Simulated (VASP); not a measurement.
Calculation: PBE GGA with D3 dispersion (zero damping), VASP's PBE PAW potentials (set 64) (plane waves; VASP).

A VASP calculation is set up with these files.

**INCAR**
```
! general
SYSTEM   =  TlCl
PREC     =  Accurate
ENCUT    =  520
LREAL    =  .False.
LASPH    =  .True.

! electronic loop
EDIFF    =  1E-6
NELM     =  100
ALGO     =  Normal
LMAXMIX  =  4

! smearing
ISMEAR   =  0
SIGMA    =  0.05

! functional
GGA      =  PE
IVDW     =  11

! ions
IBRION   =  2
NSW      =  60
ISIF     =  3
EDIFFG   =  -0.01

! output
LWAVE    =  .False.
LCHARG   =  .False.
```

**KPOINTS**
```
Automatic mesh
0
G
  6 6 6
```

File POSCAR:
```
TlCl
1.0
  4.0984078669   0.0000000000   0.0000000000
  0.0000000000   4.0984078669   0.0000000000
  0.0000000000   0.0000000000   4.0984078669
Tl Cl
1 1
direct
  0.0000000000   0.0000000000   0.0000000000
  0.5000000000   0.5000000000   0.5000000000
```

POTCAR, in this order: Tl_d Cl (PBE.64 set). Program: vasp_std.

Output

File OUTCAR:
```
 ion  position               nearest neighbor table
   1  0.000  0.000  0.000-
   2  0.500  0.500  0.500-
  LATTYP: Found a simple cubic cell.
 ALAT       =     4.0984078669
 Subroutine PRICEL returns:
 Original cell was already a primitive cell.
 Subroutine GETGRP returns: Found 48 space group operations
The static configuration has the point symmetry O_h .
The dynamic configuration has the point symmetry O_h .
 Subroutine INISYM returns: Found 48 space group operations
 Subroutine IBZKPT returns following result:
 Found     20 irreducible k-points:

 Following reciprocal coordinates:
            Coordinates               Weight
  0.000000  0.000000  0.000000      1.000000
  0.166667  0.000000  0.000000      6.000000
  0.333333  0.000000  0.000000      6.000000
  0.500000  0.000000  0.000000      3.000000
  0.166667  0.166667  0.000000     12.000000
  0.333333  0.166667  0.000000     24.000000
  0.500000  0.166667  0.000000     12.000000
  0.333333  0.333333  0.000000     12.000000
  0.500000  0.333333  0.000000     12.000000
  0.500000  0.500000  0.000000      3.000000
  0.166667  0.166667  0.166667      8.000000
  0.333333  0.166667  0.166667     24.000000
  0.500000  0.166667  0.166667     12.000000
  0.333333  0.333333  0.166667     24.000000
  0.500000  0.333333  0.166667     24.000000
  0.500000  0.500000  0.166667      6.000000
  0.333333  0.333333  0.333333      8.000000
  0.500000  0.333333  0.333333     12.000000
  0.500000  0.500000  0.333333      6.000000
  0.500000  0.500000  0.500000      1.000000
   k-points           NKPTS =     20   k-points in BZ     NKDIM =     20   number of bands    NBANDS=     14
   number of dos      NEDOS =    301   number of ions     NIONS =      2
   total plane-waves  NPLWV =  27000
   dimension x,y,z NGX =    30 NGY =   30 NGZ =   30
...
```

OSZICAR:
```
       N       E                     dE             d eps       ncg     rms          rms(c)
DAV:   1     0.101797204485E+03    0.10180E+03   -0.98262E+03   560   0.123E+03
DAV:   2    -0.191863697360E+01   -0.10372E+03   -0.10142E+03   692   0.246E+02
DAV:   3    -0.650580653797E+01   -0.45872E+01   -0.45784E+01   626   0.481E+01
DAV:   4    -0.654241761621E+01   -0.36611E-01   -0.36609E-01   698   0.519E+00
DAV:   5    -0.654293174752E+01   -0.51413E-03   -0.51413E-03   656   0.588E-01    0.276E+00
DAV:   6    -0.599079288020E+01    0.55214E+00   -0.10631E+00   628   0.555E+00    0.182E+00
DAV:   7    -0.594078388396E+01    0.50009E-01   -0.23452E-01   560   0.224E+00    0.118E+00
DAV:   8    -0.593823590236E+01    0.25480E-02   -0.40091E-02   620   0.136E+00    0.244E-01
DAV:   9    -0.593734291815E+01    0.89298E-03   -0.64919E-03   670   0.380E-01    0.148E-01
DAV:  10    -0.593776967989E+01   -0.42676E-03   -0.82566E-04   572   0.180E-01    0.445E-02
DAV:  11    -0.593777186909E+01   -0.21892E-05   -0.35256E-05   686   0.405E-02    0.933E-03
DAV:  12    -0.593777457011E+01   -0.27010E-05   -0.56463E-06   566   0.131E-02    0.555E-03
DAV:  13    -0.593777429198E+01    0.27813E-06   -0.29841E-07   322   0.368E-03
   1 F= -.64948207E+01 E0= -.64948207E+01  d E =-.649482E+01
```

**OUTCAR**
```
------------------------ aborting loop because EDIFF is reached ----------------------------------------
 Edisp (eV)   -0.55705
  FORCE on cell =-STRESS in cart. coord.  units (eV):
  Direction    XX          YY          ZZ          XY          YZ          ZX
  --------------------------------------------------------------------------------------
  Total      -0.00435    -0.00435    -0.00435    -0.00000    -0.00000     0.00000
  in kB      -0.10129    -0.10129    -0.10129    -0.00000    -0.00000     0.00000
  external pressure =       -0.10 kB  Pullay stress =        0.00 kB
  volume of cell :       68.84
      direct lattice vectors                 reciprocal lattice vectors
     4.098407867  0.000000000  0.000000000     0.243997189  0.000000000  0.000000000
     0.000000000  4.098407867  0.000000000     0.000000000  0.243997189  0.000000000
     0.000000000  0.000000000  4.098407867     0.000000000  0.000000000  0.243997189
  FREE ENERGIE OF THE ION-ELECTRON SYSTEM (eV)
  ---------------------------------------------------
  free  energy   TOTEN  =        -6.4948207341 eV

  energy  without entropy=       -6.4948207341  energy(sigma->0) =       -6.49482073

 reached required accuracy - stopping structural energy minimisation
```
(Selected blocks of OUTCAR.)

The compound is TlCl in the CsCl type structure. It was relaxed first, which changed the volume by +22 %. The start is the result of an earlier pass.
